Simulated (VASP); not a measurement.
```
CELL_PARAMETERS angstrom
      0.00000     3.71827     3.71827
      3.71827     0.00000     3.71827
      3.71827     3.71827     0.00000
ATOMIC_POSITIONS crystal
  Si 0.25000 0.25000 0.25000
  Si 0.00000 0.00000 0.00000
  O  0.12500 0.12500 0.62500
  O  0.12500 0.62500 0.12500
  O  0.12500 0.12500 0.12500
  O  0.62500 0.12500 0.12500
```

Calculation: PBEsol GGA, VASP's PBE PAW potentials (set 64) (plane waves; VASP 6.6.1). Run with 520 eV cut-off, 6×6×6 Γ-centred mesh, tetrahedra with Blöchl corrections, potentials Si O.

Task: Predict the energy per atom (σ→0), band gap (on the k-mesh) with the smallest direct gap where there is one.

Result: 
```json
{
 "band gap (on the k-mesh)": "5.47 eV",
 "smallest direct gap (on the k-mesh)": "5.48 eV",
 "energy per atom (σ→0)": "-8.215 eV/atom"
}
```

The structure comes from a computed database's SiO2 entry (Fd-3m); how it stands against other phases isn't given here. It was relaxed first.
